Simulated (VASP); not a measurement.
The cell holds one PtTe2 (1T layered) monolayer, with vacuum along c.

Data:

```xyz
3
Lattice="4.0201 0.0000 0.0000 -2.0100 3.4815 0.0000 0.0000 0.0000 19.8690" Properties=species:S:1:pos:R:3 pbc="T T T"
Te     2.0100     1.1605     8.5420
Te     0.0000     2.3210    11.3270
Pt     0.0000     0.0000     9.9345
```

The numbers are results of PBE GGA, VASP's PBE PAW potentials (set 64) (plane waves; VASP 6.6.1), not measurements. Settings: 400 eV cut-off, 12×12×1 Γ-centred mesh, first-order Methfessel-Paxton smearing of 0.10 eV, potentials Te Pt.

Question: Predict its energy to cut it from the bulk, per area.

Answer: 
```json
{
  "energy_to_cut_it_from_the_bulk_per_area": "6.0 meV/Å²"
}
```

The cell is a sheet with vacuum, built from PtTe2 (1T layered). Plain PBE leaves out London dispersion, an important part of the attraction between layers, so it binds them too weakly.
